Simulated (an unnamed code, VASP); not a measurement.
# GeI2: VASP beside the unnamed code

Aim: how closely do two programs agree when they are given the same cell, functional and k mesh? The cell is generated by rule, not measured, and may not be a known phase. The cell is taken from a series of runs on this material, whose earlier steps may have relaxed, scaled, displaced or heated it; both programs get it as it stands.

Method: plane waves, with VASP 6.6.1 beside it; PBEsol, in the unnamed code.

The structure was built from a prototype and need not be the compound's stable phase.

**1. Starting point**

The structure is cubic, space group Fm-3m (No. 225). The conventional cell has a = 7.374 Å, b = 7.374 Å, c = 7.374 Å, α = 90.00°, β = 90.00°, γ = 90.00°. Ge has 8 I at 3.19 Å nearest. Nearest to I lie 4 Ge at 3.19 Å. Farther neighbours and most contacts between anions are not listed.

**2. The unnamed code: relaxation of cell and atoms, PBEsol**

The unnamed code runs on its PAW soft_1 files.

The relaxed volume is the usual yardstick between codes: in a stiff, nearly cubic crystal its relative difference is about their pressure difference at one cell divided by the bulk modulus.

input.yaml

```yaml
crystal:
  lattice:
    - [0.0, 3.68696, 3.68696]
    - [3.68696, 0.0, 3.68696]
    - [3.68696, 3.68696, 0.0]
  atoms:
    - { symbol: Ge, position: [0.0, 0.0, 0.0] }
    - { symbol: I, position: [0.25, 0.25, 0.25] }
    - { symbol: I, position: [0.75, 0.75, 0.75] }
kpoints:
  mp_grid: { grid: [8, 8, 8] }
hamiltonian:
  xc: pbesol
  pseudopotentials: { kind: paw, paw: { folder: soft_1 }, xc_functional: pbe }
scf:
  occupations: { method: gaussian, width: 0.02 }
output:
  forces: true
  stress: true
  eigenvalues: true
relax:
  adjacent_minimum: "off"
  f_tol: 0.005
  max_steps: 80
  cell: { stress_tol: 0.05 }
```

Command:

```console
dft run input.yaml --threads 4 --pin off --max-ram 10240MiB --backend cpu --events-out ev --progress --plain --runs-dir out
```

Numbers of over 12 decimals in the logs are rounded to 6 here.

Output:

```text
Engine: dft, aarch64-unknown-linux-gnu
Pseudopotentials: kind: paw
Pseudopotential: Ge, paw, valence charge 14, recommended cutoff 420 eV (normal), soft_1/Ge.paw
Pseudopotential: I, paw, valence charge 17, recommended cutoff 420 eV (normal), soft_1/I.paw
Functional definition: PBEsol
  exchange = pbesol_x
  correlation = pbesol_c
Crystal: 3 atoms, lattice volume = 100.239 Å³
Basis set: ecut = 420 eV, 1917 PW (Γ), exchange–correlation on 72×72×72 points (8 copies of the dense FFT grid, shifted against one another)
Bands: 29, of which v1, the nominal top of the filled ones, is band 24 counted from 1 (23 counted from 0)
Symmetry: 48 space group operations
Space group: Fm-3m (ITA 225), of the structure as read, at distance tolerance 4.6e-5 Å
k-points: 29 of 512
Non-local potential: Ge, projectors of the file, l = 0: 2, l = 1: 2, l = 2: 3, l = 3: 1
Non-local potential: I, projectors of the file, l = 0: 2, l = 1: 2, l = 2: 2, l = 3: 1
PAW form: soft (Blöchl's): semilocal exchange-correlation on the pseudo side does not see the compensation charge
PAW frozen core: Ge, regenerated for the run's functional, and the local potential with it (the file was generated under x = pbe(κ = 0.804, μ = 0.219515), c = pbe(β = 0.066725))
PAW frozen core: I, regenerated for the run's functional, and the local potential with it (the file was generated under x = pbe(κ = 0.804, μ = 0.219515), c = pbe(β = 0.066725))
PAW one-centre angular grid: Ge, 590 points (default); XC on 64 Gauss nodes
PAW one-centre angular grid: I, 590 points (default); XC on 64 Gauss nodes
Initial density: superposition of atomic densities (chi_scale 0.1, normalization cell, long waves kept (reshape's long-wave potential 0.00 eV rms))
Initial wavefunctions: pseudopotential atomic-orbital guess
Functional: x = pbesol(κ = 0.804, μ = 0.123457), c = pbesol(β = 0.046)
SCF iter   1: F=—  HF=-19118.828883 eV  |F-HF|=—  |Δ(HF+E_count)|=         —  Δρ=2.71e-2  dr2=1.31e0  ethr=3.10e-3  ⟨swp⟩=8.7  Hψ=4106  notcnv=0
preconditioner: auto → Resta (q_TF=auto, 2.413 Å⁻¹)  ε∞=4.2  [insulator: Δε(μ)=0.050 eV  Ē_g=8.804 eV  σ=0.020 eV  W_gap=0.50  n_scr=26 (ndim 8)  ℏωp=15.7 eV  f_vac=0.090  D(μ)=0.68/eV (n_scr^D=0)  ε∞_Penn≈4.2]
SCF iter   2: F=—  HF=-19118.459439 eV  |F-HF|=—  |Δ(HF+E_count)|=   3.69e-1  Δρ=9.61e-3  dr2=9.23e-2  ethr=2.72e-3  ⟨swp⟩=2.9  Hψ=1610  notcnv=0  defer=28
SCF iter   3: F=—  HF=-19118.435509 eV  |F-HF|=—  |Δ(HF+E_count)|=   2.39e-2  Δρ=4.44e-3  dr2=1.74e-2  ethr=1.92e-4  ⟨swp⟩=2.9  Hψ=1398  notcnv=0  defer=28
SCF iter   4: F=—  HF=-19118.437055 eV  |F-HF|=—  |Δ(HF+E_count)|=   1.55e-3  Δρ=1.45e-3  dr2=3.01e-3  ethr=3.62e-5  ⟨swp⟩=2.8  Hψ=1398  notcnv=0  defer=28
SCF iter   5: F=—  HF=-19118.437977 eV  |F-HF|=—  |Δ(HF+E_count)|=   9.22e-4  Δρ=4.13e-4  dr2=3.66e-4  ethr=6.27e-6  ⟨swp⟩=2.0  Hψ=1336  notcnv=0  defer=28
SCF iter   6: F=—  HF=-19118.438201 eV  |F-HF|=—  |Δ(HF+E_count)|=   2.25e-4  Δρ=1.34e-4  dr2=4.79e-5  ethr=7.63e-7  ⟨swp⟩=2.0  Hψ=1293  notcnv=0  defer=28
SCF iter   7: F=—  HF=-19118.438277 eV  |F-HF|=—  |Δ(HF+E_count)|=   7.56e-5  Δρ=3.91e-5  dr2=3.08e-6  ethr=9.98e-8  ⟨swp⟩=2.0  Hψ=1159  notcnv=0  defer=28
SCF iter   8: F=—  HF=-19118.438288 eV  |F-HF|=—  |Δ(HF+E_count)|=   1.15e-5  Δρ=9.75e-6  dr2=1.24e-7  ethr=6.42e-9  ⟨swp⟩=2.0  Hψ=1219  notcnv=0  defer=28
SCF iter   9: F=-19118.438289 eV  HF=-19118.438289 eV  |F-HF|=2.94e-8  |Δ(HF+E_count)|=   7.35e-7  Δρ=1.98e-6  dr2=5.65e-9  ethr=2.08e-10  ⟨swp⟩=12.2  Hψ=4000  notcnv=0
SCF 1 converged in 9 iterations: F = -19118.438289 eV  dr2 = 5.65e-9
  greatest PAW one-centre occupation: 0.999 electrons in one spin orbital (limit 2), on the I atom at site 2 (counted from 0), in its partial waves of l = 2
relax step   1: F+E_penalty+E_count = -19118.43828924 eV  Δ(F+E_penalty+E_count) = +0.000e0 eV  max|allowed force component| = 2.467e-17 eV/Å  Δτ_max = 0.0000 Å  P = +0.259 GPa  Ω = 100.239 Å³  (9 SCF iters, dr2 threshold 1.00e-7 eV, accepted)
[...]
relax step   2: F+E_penalty+E_count = -19118.43879573 eV  Δ(F+E_penalty+E_count) = -5.065e-4 eV  max|allowed force component| = 1.665e-16 eV/Å  Δτ_max = 0.0000 Å  P = -0.003 GPa  Ω = 100.988 Å³  energy of the carried Pulay correction = -8.830e-5 eV  (5 SCF iters, dr2 threshold 1.68e-7 eV, accepted)
[...]
relax step   3: F+E_penalty+E_count = -19118.43887636 eV  Δ(F+E_penalty+E_count) = -8.063e-5 eV  max|allowed force component| = 1.850e-16 eV/Å  Δτ_max = 0.0000 Å  P = -0.003 GPa  Ω = 100.988 Å³  stress off target by 3.48e-3 GPa  SCF on the basis re-selected at this cell (its energy is not comparable with the rows above)  (7 SCF iters)
basis re-selected at this cell: Δ(F+E_penalty+E_count) = -8.063e-5 eV, ΔP = -0.000 GPa vs the last step (what re-selecting the basis moved, of the pressure what is left beyond the Pulay correction that the steps carried, after the strain that the cell walked since its last selection, with what the two solves' SCF thresholds leave and, on support functions, any second-order correction that the steps lacked; it is no m [...]
SCF converged after 7 iterations
Free energy (F): -19118.438876 eV
Harris-Foulkes:  -19118.438876 eV  (|F-HF|=3.64e-11)
Internal energy: -19118.438876 eV  (E = F + TS)
E sigma→0 (E₀):  -19118.438876 eV
Fermi energy:    7.257656 eV
--- Per-component energies (eV) ---
  E_band       = -907.661374
  E_kinetic    = 408.884563
  E_local      = -6467.736202  (includes V_loc(G=0)·N_el)
  E_nonlocal   = 445.707219
  E_hartree    = 2960.971064
  E_xc         = -285.827969
  E_vxc        = -286.932725  (∫ρ·V_xc dr)
  E_paw        = -11368.828506  (= ΣΔE_a)
  E_vpaw       = -929.521408  (= ΣTr[D̂ρ^β])
  E_aug_tail   = -0.004940  (compensation charges beyond the density's cutoff)
  E_ewald      = -4813.346314
  E_core_change = 1.742210  (= ΣΔE_core)
  E_smearing   = -0.000000  (= −TS)
  E_closure    = 0.000000  (closes the sum)
  Σ components = -19118.438876   (vs F -19118.438876, Δ=0.00e0)
--- Forces (eV/Å), atoms counted from 1 ---
  atom   1  Ge     0.00000000     0.00000000     0.00000000
  atom   2  I      0.00000000    -0.00000000    -0.00000000
  atom   3  I     -0.00000000     0.00000000     0.00000000
  max |Σ_I F_I| component: 5.55e-17 eV/Å
--- Stress (GPa, compression-positive) ---
       -0.003482       0.000000      -0.000000
       -0.000000      -0.003482      -0.000000
        0.000000      -0.000000      -0.003482
  P = ⅓ Tr σ = -0.0035 GPa (-0.035 kbar)
--- Band table (eV; the first three rows and the last of 29) ---
  k-point 0: bands = [... 20 lower, 3.7760, 5.0150, 5.0150, 5.0150, 8.0244, 8.0244, 8.0244, 11.9859, ... 1 higher]
  k-point 1: bands = [... 20 lower, 3.7428, 4.9612, 4.9612, 5.4889, 8.0542, 8.1277, 8.1277, 12.3237, ... 1 higher]
  k-point 2: bands = [... 20 lower, 3.6842, 4.7975, 4.7975, 6.0049, 8.4728, 8.4728, 8.5391, 13.1480, ... 1 higher]
  k-point 28: bands = [... 20 lower, 3.9089, 4.8365, 6.5994, 6.7341, 8.9527, 9.4303, 9.4303, 12.9933, ... 1 higher]
--- Relaxed structure (2 steps of the walk, 2 accepted, 1 SCFs on fresh bases) ---
  F+E_penalty+E_count = -19118.43887636 eV   max|allowed force component| = 1.850e-16 eV/Å   (the final SCF, on the basis selected at the relaxed cell)
  cell:  # Å, volume = 100.9881 Å³
    - [0, 3.696126, 3.696126]
    - [3.696126, 0, 3.696126]
    - [3.696126, 3.696126, 0]
  atoms:
    - { symbol: Ge, position: [0, 0, 0] }
    - { symbol: I, position: [0.25, 0.25, 0.25] }
    - { symbol: I, position: [0.750000, 0.750000, 0.750000] }
```

Run time: 4.3 s. Hardware: 4 threads of Arm Neoverse V2, shared host; peak memory 0.44 GiB.

In the SCF lines HF is the Harris–Foulkes energy and dr2 the Hartree energy of the density residual, in eV; the loop may stop once dr2 is under the threshold and the program's other checks hold. Hψ counts applications of the Hamiltonian.

**3. VASP: relaxation of cell and atoms, PBEsol**

The same cell, functional, mesh and smearing now go to VASP, with its own data sets.

Lines of VASP's logs that name or quote its potential files are left out.

INCAR

```
ALGO     = Normal         # electronic algorithm
EDIFF    = 1E-7           # SCF threshold, eV
EDIFFG   = -0.005         # ionic threshold
ENCUT    = 600            # plane-wave cutoff, eV
GGA      = PS             # functional
IBRION   = 2              # ionic algorithm
ISIF     = 3              # what is computed and relaxed
ISMEAR   = 0              # smearing method
LASPH    = True           # aspherical terms in the spheres
LCHARG   = False          # write CHGCAR
LREAL    = False          # projectors in reciprocal space
LWAVE    = False          # write WAVECAR
NELM     = 60             # most SCF steps
NSW      = 100            # ionic steps
PREC     = Accurate       # precision mode
SIGMA    = 0.02           # smearing width, eV
```

POSCAR

```
GeI2
1.0
    0.0000000000      3.6869600000      3.6869600000
    3.6869600000      0.0000000000      3.6869600000
    3.6869600000      3.6869600000      0.0000000000
Ge I
1 2
Direct
    0.0000000000      0.0000000000      0.0000000000
    0.2500000000      0.2500000000      0.2500000000
    0.7500000000      0.7500000000      0.7500000000
```

KPOINTS

```
k-points
0
Gamma
  8 8 8
```

The projector-augmented-wave data sets are Ge_d and I (PBE family, release 64).

Command:

```console
mpirun -np 1 vasp_std > vasp.out
```

Output:

```text
[banner, memory and clock lines left out]
POSCAR found type information on POSCAR GeI
 POSCAR found :  2 types and       3 ions
|                                                                             |
|                                                                             |
|     You enforced a specific xc type in the INCAR file but a different       |
|     [... a line on the potential file left out ...]
|     I HOPE YOU KNOW WHAT YOU ARE DOING!                                     |
|                                                                             |

 LDA part: xc-table for (Slater+PW92), standard interpolation
 POSCAR, INCAR and KPOINTS ok, starting setup
 FFT: planning ... GRIDC
 FFT: planning ... GRID_SOFT
 FFT: planning ... GRID
 WAVECAR not read
 entering main loop
N       E                     dE             d eps       ncg     rms          rms(c)
DAV:   1     0.217509094249E+03    0.21751E+03   -0.14104E+04  1132   0.253E+03
DAV:   2     0.226549648432E+02   -0.19485E+03   -0.19039E+03  1172   0.530E+02
DAV:   3    -0.722851204405E+01   -0.29883E+02   -0.27652E+02  1306   0.139E+02
DAV:   4    -0.874253470602E+01   -0.15140E+01   -0.15056E+01  1162   0.307E+01
DAV:   5    -0.879094900632E+01   -0.48414E-01   -0.48408E-01  1490   0.643E+00    0.556E+00
DAV:   6    -0.860244640061E+01    0.18850E+00   -0.51510E-01  1148   0.527E+00    0.359E+00
DAV:   7    -0.859852478799E+01    0.39216E-02   -0.14262E-01  1194   0.173E+00    0.130E+00
DAV:   8    -0.859807467146E+01    0.45012E-03   -0.24516E-02  1212   0.149E+00    0.264E-01
DAV:   9    -0.859794361321E+01    0.13106E-03   -0.36374E-03  1114   0.533E-01    0.485E-02
DAV:  10    -0.859796516473E+01   -0.21552E-04   -0.42838E-04  1082   0.143E-01    0.323E-02
DAV:  11    -0.859798690286E+01   -0.21738E-04   -0.42351E-05  1106   0.432E-02    0.165E-02
DAV:  12    -0.859798870483E+01   -0.18020E-05   -0.44127E-06  1338   0.224E-02    0.544E-03
DAV:  13    -0.859798937128E+01   -0.66645E-06   -0.16159E-06  1076   0.616E-03    0.345E-03
DAV:  14    -0.859798928868E+01    0.82598E-07   -0.25651E-07   888   0.489E-03
   1 F= -.85979893E+01 E0= -.85979893E+01  d E =-.859799E+01
       N       E                     dE             d eps       ncg     rms          rms(c)
DAV:   1    -0.861329346606E+01   -0.15304E-01   -0.24413E-01  1330   0.685E+00    0.721E-01
DAV:   2    -0.860234501049E+01    0.10948E-01   -0.16713E-02  1334   0.167E+00    0.351E-01
DAV:   3    -0.859897342301E+01    0.33716E-02   -0.66676E-03  1336   0.999E-01    0.122E-01
DAV:   4    -0.859874594308E+01    0.22748E-03   -0.20867E-04  1198   0.115E-01    0.110E-01
DAV:   5    -0.859867167366E+01    0.74269E-04   -0.70103E-05  1060   0.961E-02    0.274E-02
DAV:   6    -0.859867202469E+01   -0.35104E-06   -0.97678E-06  1128   0.367E-02    0.310E-03
DAV:   7    -0.859867207052E+01   -0.45828E-07   -0.90249E-07  1122   0.130E-02
   2 F= -.85986721E+01 E0= -.85986721E+01  d E =-.682782E-03
       N       E                     dE             d eps       ncg     rms          rms(c)
DAV:   1    -0.859878107368E+01   -0.10905E-03   -0.17654E-03  1328   0.573E-01    0.618E-02
DAV:   2    -0.859870099932E+01    0.80074E-04   -0.12310E-04  1336   0.144E-01    0.298E-02
DAV:   3    -0.859867707038E+01    0.23929E-04   -0.47993E-05  1338   0.844E-02    0.104E-02
DAV:   4    -0.859867568023E+01    0.13902E-05   -0.15214E-06  1214   0.984E-03    0.933E-03
DAV:   5    -0.859867533913E+01    0.34110E-06   -0.49358E-07  1038   0.794E-03    0.232E-03
DAV:   6    -0.859867537366E+01   -0.34532E-07   -0.58941E-08   534   0.302E-03
   3 F= -.85986754E+01 E0= -.85986754E+01  d E =-.686085E-03
[... lines that VASP prints between these steps are left out, but for these:]
 reached required accuracy - stopping structural energy minimisation
```

[end of part 1 of 2]

[Lines on the potential files, build, host, timing and source positions are cut from VASP's logs without a mark.]

[Logs are printed without paths, hosts, clocks, repeated set-up lines and the standing remarks that a program may print on its own settings, such as how far it seeks lower states.]

[Hosts, paths, dates, database ids (printed as entryN), source tags and the programs' standing remarks are cut or masked in the printed files.]

[VASP runs that did not converge can be left out without a line of their own.]
